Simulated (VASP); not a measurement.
# TiSi2: Si into a neighbouring Si vacancy

Aim: the barrier for one hop in TiSi2: Si into a neighbouring Si vacancy. The start is a computed cell from the Materials Project.

Program: VASP 6.6.1. Level of theory: LDA; plane waves and PAW (Ti, Si). Results are calculated unless marked as measured.

## 1. The host crystal

It takes space group Fddd (No. 70, orthorhombic). Conventional cell: a = 4.779 Å, b = 8.235 Å, c = 8.526 Å, α = 90.00°, β = 90.00°, γ = 90.00°. Nearest to Ti lie 10 Si at 2.55 to 2.78 Å. Si has 5 Si at 2.52 to 2.79 Å and 5 Ti at 2.55 to 2.78 Å nearest. Farther neighbours are not listed.

## 2. Relax the host

The later steps need the crystal at this functional's own lattice; a raised cutoff keeps the stress reliable while the cell changes.

INCAR reads:

```
SYSTEM = TiSi2
PREC = Accurate
ENCUT = 350
EDIFF = 1E-06
NELM = 120
ISMEAR = 0
SIGMA = 0.1
LREAL = .FALSE.
ALGO = Normal
GGA = CA
NBANDS = 18
LASPH = .TRUE.
LORBIT = 11
LWAVE = .FALSE.
LCHARG = .FALSE.
KPAR = 5
IBRION = 2
NSW = 40
ISIF = 3
EDIFFG = -0.02
POTIM = 0.4
```

POSCAR reads:

```
TiSi2
1.0
    0.0000000000      4.1175163063      4.2628978354
    2.3895119538      0.0000000000      4.2628978354
    2.3895119538      4.1175163063      0.0000000000
Ti Si
2 4
Direct
    0.7500000000      0.7500000000      0.7500000000
    0.5000000000      0.5000000000      0.5000000000
    0.4125656100      0.0874343900      0.4125656100
    0.0874343900      0.4125656100      0.0874343900
    0.1625656100      0.8374343900      0.1625656100
    0.8374343900      0.1625656100      0.8374343900
```

KPOINTS reads:

```
Automatic mesh
0
Gamma
5 5 5
0 0 0
```

The projector-augmented-wave data sets are Ti and Si (LDA family, release 64).

Command:

```
mpirun -np 5 vasp_std
```

Output:

```text
[banner, memory and clock lines left out]
running    5 mpi-ranks, on    1 nodes
 distrk:  each k-point on    1 cores,    5 groups
 distr:  one band on    1 cores,    1 groups

 POSCAR found type information on POSCAR TiSi
 POSCAR found :  2 types and       6 ions
|                                                                             |
|           W    W    AA    RRRRR   N    N  II  N    N   GGGG   !!!           |
|           W    W   A  A   R    R  NN   N  II  NN   N  G    G  !!!           |
|           W    W  A    A  R    R  N N  N  II  N N  N  G       !!!           |
|           W WW W  AAAAAA  RRRRR   N  N N  II  N  N N  G  GGG   !            |
|           WW  WW  A    A  R   R   N   NN  II  N   NN  G    G                |
|           W    W  A    A  R    R  N    N  II  N    N   GGGG   !!!           |
|                                                                             |
|     For optimal performance we recommend to set                             |
|       NCORE = 2 up to number-of-cores-per-socket                            |
|     NCORE specifies how many cores store one orbital (NPAR=cpu/NCORE).      |
|     This setting can greatly improve the performance of VASP for DFT.       |
|     The default, NCORE=1 might be grossly inefficient on modern             |
|     multi-core architectures or massively parallel machines. Do your        |
|     Unfortunately you need to use the default for GW and RPA                |
|     calculations (for HF NCORE is supported but not extensively tested      |
|     yet).                                                                   |
|                                                                             |

 LDA part: xc-table for (Slater(with rela. corr.)+CA(PZ))
 , standard interpolation
 POSCAR, INCAR and KPOINTS ok, starting setup
 FFT: planning ... GRIDC
 FFT: planning ... GRID_SOFT
 FFT: planning ... GRID
 WAVECAR not read
 entering main loop
       N       E                     dE             d eps       ncg     rms          rms(c)
DAV:   1     0.800566375599E+02    0.80057E+02   -0.67899E+03   972   0.845E+02
DAV:   2    -0.354534969288E+02   -0.11551E+03   -0.11272E+03   972   0.205E+02
DAV:   3    -0.480125722290E+02   -0.12559E+02   -0.12174E+02  1380   0.625E+01
DAV:   4    -0.482825689432E+02   -0.27000E+00   -0.26868E+00  1366   0.997E+00
DAV:   5    -0.482857903312E+02   -0.32214E-02   -0.32192E-02  1398   0.120E+00    0.248E+01
DAV:   6    -0.455211603896E+02    0.27646E+01   -0.33169E+01  1550   0.370E+01    0.675E+00
DAV:   7    -0.449846992701E+02    0.53646E+00   -0.76452E+00  1488   0.209E+01    0.763E+00
DAV:   8    -0.448110314749E+02    0.17367E+00   -0.13061E+00  1376   0.894E+00    0.150E+00
DAV:   9    -0.448002938249E+02    0.10738E-01   -0.99700E-02  1412   0.257E+00    0.388E-01
DAV:  10    -0.447997518899E+02    0.54193E-03   -0.47259E-03  1446   0.498E-01    0.183E-01
DAV:  11    -0.447996057377E+02    0.14615E-03   -0.91734E-04  1336   0.244E-01    0.511E-02
DAV:  12    -0.447996038668E+02    0.18709E-05   -0.47860E-05  1508   0.494E-02    0.943E-03
DAV:  13    -0.447996035045E+02    0.36221E-06   -0.70290E-06  1280   0.207E-02
   1 F= -.44799604E+02 E0= -.44793038E+02  d E =-.447996E+02
 curvature:   0.00 expect dE= 0.000E+00 dE for cont linesearch  0.000E+00
 trial: gam= 0.00000 g(F)=  0.221E-04 g(S)=  0.138E+00 ort = 0.000E+00 (trialstep = 0.100E+01)
 search vector abs. value=  0.138E+00
 bond charge predicted
       N       E                     dE             d eps       ncg     rms          rms(c)
DAV:   1    -0.448699843853E+02   -0.70381E-01   -0.21227E+00   982   0.116E+01    0.278E+00
DAV:   2    -0.448461208234E+02    0.23864E-01   -0.42530E-02  1358   0.125E+00    0.171E+00
DAV:   3    -0.448351625302E+02    0.10958E-01   -0.34182E-02  1298   0.151E+00    0.291E-01
DAV:   4    -0.448337662845E+02    0.13962E-02   -0.82254E-03  1390   0.691E-01    0.121E-01
DAV:   5    -0.448337565617E+02    0.97228E-05   -0.12832E-04  1212   0.830E-02    0.110E-01
DAV:   6    -0.448337248756E+02    0.31686E-04   -0.62621E-05  1194   0.400E-02    0.242E-02
DAV:   7    -0.448337144726E+02    0.10403E-04   -0.27239E-05  1284   0.410E-02    0.131E-02
DAV:   8    -0.448337141222E+02    0.35041E-06   -0.91541E-07   716   0.597E-03
   2 F= -.44833714E+02 E0= -.44826853E+02  d E =-.341106E-01
[...]
3 F= -.44846322E+02 E0= -.44839572E+02  d E =-.467183E-01
 curvature:  -0.32 expect dE=-0.158E-02 dE for cont linesearch -0.138E-07
 trial: gam= 0.03609 g(F)=  0.703E-04 g(S)=  0.482E-02 ort =-0.765E-04 (trialstep = 0.933E+00)
 search vector abs. value=  0.507E-02
 bond charge predicted
       N       E                     dE             d eps       ncg     rms          rms(c)
DAV:   1    -0.448495822362E+02   -0.32597E-02   -0.72922E-02  1056   0.145E+00    0.182E-01
DAV:   2    -0.448489060953E+02    0.67614E-03   -0.27283E-03  1374   0.392E-01    0.106E-01
DAV:   3    -0.448485411709E+02    0.36492E-03   -0.81194E-04  1378   0.146E-01    0.157E-02
DAV:   4    -0.448485397367E+02    0.14342E-05   -0.74111E-05  1334   0.679E-02    0.882E-03
DAV:   5    -0.448485388414E+02    0.89524E-06   -0.28195E-06  1030   0.143E-02
   4 F= -.44848539E+02 E0= -.44841396E+02  d E =-.221699E-02
 trial-energy change:   -0.002217  1 .order   -0.002231   -0.004563    0.000101
 step:   0.9124(harm=  0.9128)  dis= 0.00077  next Energy=   -44.848540 (dE=-0.222E-02)
 reached required accuracy - stopping structural energy minimisation
```

Elapsed: 9.2 s, on 5 MPI ranks of Intel Xeon 6975P-C (Granite Rapids), shared host; peak memory 0.87 GiB.

The logs omit lines about the potential files and the build; timing stands in the text.

Parts of OUTCAR (step 2):

```text
ion  position               nearest neighbor table
   1  0.750  0.750  0.750-   6 2.55   5 2.55   6 2.55   5 2.55   3 2.74   3 2.74   4 2.74   4 2.74
                             3 2.78   4 2.78
   2  0.500  0.500  0.500-   4 2.55   3 2.55   4 2.55   3 2.55   5 2.74   5 2.74   6 2.74   6 2.74
                             5 2.78   6 2.78
   3  0.413  0.087  0.413-   6 2.52   6 2.52   2 2.55   2 2.55   4 2.68   1 2.74   1 2.74   1 2.78
                             4 2.79   4 2.79
   4  0.087  0.413  0.087-   5 2.52   5 2.52   2 2.55   2 2.55   3 2.68   1 2.74   1 2.74   1 2.78
                             3 2.79   3 2.79
   5  0.163  0.837  0.163-   4 2.52   4 2.52   1 2.55   1 2.55   6 2.68   2 2.74   2 2.74   2 2.78
                             6 2.79   6 2.79
   6  0.837  0.163  0.837-   3 2.52   3 2.52   1 2.55   1 2.55   5 2.68   2 2.74   2 2.74   2 2.78
                             5 2.79   5 2.79

  LATTYP: Found a face centered orthorhombic cell.
 ALAT       =     4.7790239076
 B/A-ratio  =     1.7231620456
 C/A-ratio  =     1.7840035613

 Subroutine GETGRP returns: Found  8 space group operations
 (whereof  4 operations were pure point group operations)

The static configuration has the point symmetry D_2 .
 The point group associated with its full space group is D_2h.

 Found     27 irreducible k-points:

   k-points           NKPTS =     27   k-points in BZ     NKDIM =     27   number of bands    NBANDS=     18

   dimension x,y,z NGX =    36 NGY =   30 NGZ =   30
   dimension x,y,z NGXF=    72 NGYF=   60 NGZF=   60

   ENCUT  =  350.0 eV  25.72 Ry    5.07 a.u.   9.04  7.45  7.26*2*pi/ulx,y,z

   NELECT =      24.0000    total number of electrons

 k-points in reciprocal lattice and weights: Automatic mesh
   0.00000000  0.00000000  0.00000000       0.008
   0.20000000 -0.00000000 -0.00000000       0.064
   0.40000000  0.00000000  0.00000000       0.064
   0.20000000  0.20000000  0.00000000       0.016
   0.40000000  0.20000000 -0.00000000       0.064
  -0.40000000  0.20000000  0.00000000       0.064
  -0.20000000  0.20000000  0.00000000       0.032
   0.40000000  0.40000000  0.00000000       0.016
  -0.40000000  0.40000000 -0.00000000       0.032
[...]
0.00000000  0.40000000  0.40000000       0.016
  -0.20000000  0.40000000  0.40000000       0.032

 average (electrostatic) potential at core
       1 -21.1558       2 -21.1558       3 -82.3935       4 -82.3935       5 -82.3935
       6 -82.3935

 E-fermi :   8.2150

 k-point     1 :       0.0000    0.0000    0.0000
  band No.  band energies     occupation
    ...
      9       5.9510      2.00000
     10       6.3324      2.00000
     11       6.5934      2.00000
     12       7.0149      2.00000
     13       7.3212      2.00000
     14      10.3645      0.00000
     15      11.5450      0.00000
     16      11.8132      0.00000
     17      11.8208      0.00000
     18      11.9040      0.00000

 k-point     2 :       0.2000   -0.0000   -0.0000
  band No.  band energies     occupation
    ...
      9       6.3960      2.00000
     10       6.5108      2.00000
     11       7.1256      2.00000
     12       7.1771      2.00000
     13       7.5645      2.00000
     14       9.9655      0.00000
     15      11.1834      0.00000
     16      11.2463      0.00000
     17      11.4219      0.00000
     18      11.5027      0.00000

 k-point     3 :       0.4000    0.0000    0.0000
  band No.  band energies     occupation
    ...
      8       6.1061      2.00000
      9       6.2194      2.00000
     10       7.1590      2.00000
     11       7.9961      1.99804
     12       8.2166      0.98194
     13       8.9513      0.00000
     14       9.4823      0.00000
     15      10.3173      0.00000
     16      10.7655      0.00000
     17      11.0439      0.00000
    ...

  Total       -0.0300115      0.0486982      0.0027414      0.0000000      0.0000000      0.0000000
  in kB       -0.5933566      0.9628107      0.0542008      0.0000000      0.0000000      0.0000000
  external PRESSURE =       0.1412183 kB  Pullay stress =       0.0000000 kB

  energy-cutoff  :      350.00
  volume of cell :       81.04
      direct lattice vectors                 reciprocal lattice vectors
     0.000000000  4.051835917  4.241341982    -0.212066558  0.123400851  0.117887216
     2.357750343  0.000000000  4.241341982     0.212066558 -0.123400851  0.117887216
     2.357750343  4.051835917  0.000000000     0.212066558  0.123400851 -0.117887216

 POSITION                                       TOTAL-FORCE (eV/Angst)
 -----------------------------------------------------------------------------------
      3.53663      6.07775      6.36201         0.000000      0.000000      0.000000
      2.35775      4.05184      4.24134        -0.000000      0.000000     -0.000000
      1.17888      3.34438      2.12067        -0.000000      0.007001     -0.000000
      1.17888      0.70746      2.12067        -0.000000     -0.007001     -0.000000
      2.35775      1.31846      4.24134         0.000000      0.007001      0.000000
      2.35775      6.78521      4.24134         0.000000     -0.007001      0.000000
 -----------------------------------------------------------------------------------
    total drift:                                0.000000     -0.000000     -0.000000

  FREE ENERGIE OF THE ION-ELECTRON SYSTEM (eV)
  ---------------------------------------------------
  free  energy   TOTEN  =       -44.8485388414 eV

  energy  without entropy=      -44.8342526859  energy(sigma->0) =      -44.84139576

 reached required accuracy - stopping structural energy minimisation

 total charge
# of ion       s       p       d       tot
------------------------------------------
    1        0.450   0.727   2.848   4.025
    2        0.450   0.727   2.848   4.025
    3        0.777   0.889   0.000   1.666
    4        0.777   0.889   0.000   1.666
    5        0.777   0.889   0.000   1.666
    6        0.777   0.889   0.000   1.666
--------------------------------------------------
tot          4.008   5.011   5.697  14.716

[... 3 further parts left out ...]
```

CONTCAR:

```
TiSi2
   1.00000000000000
     0.0000000000000000    4.0518359171075975    4.2413419818186462
     2.3577503434847351    0.0000000000000000    4.2413419818186462
     2.3577503434847351    4.0518359171075975    0.0000000000000000
  Ti              Si
     2     4
Direct
     0.7500000000000000    0.7500000000000000    0.7500000000000000
     0.5000000000000000    0.5000000000000000    0.5000000000000000
     0.4126989110462836    0.0873010889537164    0.4126989110462836
     0.0873010889537164    0.4126989110462836    0.0873010889537164
     0.1626989110462836    0.8373010889537164    0.1626989110462836
     0.8373010889537164    0.1626989110462836    0.8373010889537164
```

The k-mesh is coarse for a metal. The data set Ti keeps the semicore shell frozen, which is cheaper and a little less accurate. The run keeps the 8 symmetry operations of its start, so it cannot find a distortion of lower symmetry.

Step by step:

| step | energy less that of the first step (eV) | largest force (eV/Å) | pressure (GPa) | volume (Å³) |
| --- | --- | --- | --- | --- |
| 1 | 0.0000 | 0.0120 | -5.05 | 83.88 |
| 2 | -0.0341 | 0.0273 | 3.10 | 79.68 |
| 3 | -0.0467 | 0.0213 | 0.14 | 81.07 |
| 4 | -0.0489 | 0.0070 | 0.01 | 81.04 |

| conventional cell, symmetrised | before | after | change |
| --- | --- | --- | --- |
| a (Å) | 4.779 | 4.716 | -1.3 % |
| b (Å) | 8.235 | 8.104 | -1.6 % |
| c (Å) | 8.526 | 8.483 | -0.5 % |
| volume (Å³/atom) | 13.98 | 13.51 | -3.4 % |

The relaxed structure:

```xyz
6
Lattice="0.0000 4.0518 4.2413 2.3578 0.0000 4.2413 2.3578 4.0518 0.0000" Properties=species:S:1:pos:R:3 pbc="T T T"
Ti    3.5366    6.0778    6.3620
Ti    2.3578    4.0518    4.2413
Si    1.1789    3.3444    2.1207
Si    1.1789    0.7075    2.1207
Si    2.3578    1.3185    4.2413
Si    2.3578    6.7852    4.2413
```

This step gave:

```yaml
electronic_cycles: 33
electrons: 24
free_energy_toten: -44.85 eV
energy_at_zero_smearing: -44.84 eV
fermi_energy: 8.215 eV
labelled_metallic_from_the_levels_on_this_mesh: yes
```

The run ended after 4 ionic steps, 0.049 eV below its first step, once forces and stress met EDIFFG = -0.02.

(Part 1 of 4 ends here.)

[Lines on the potential files, build, host, timing and source positions are cut from VASP's logs without a mark.]

[Logs are printed without paths, hosts, clocks, repeated set-up lines and the standing remarks that a program may print on its own settings, such as how far it seeks lower states.]

[Hosts, paths, dates, database ids (printed as entryN), source tags and the programs' standing remarks are cut or masked in the printed files.]

[Runs that stopped without an error message from VASP are left out.]
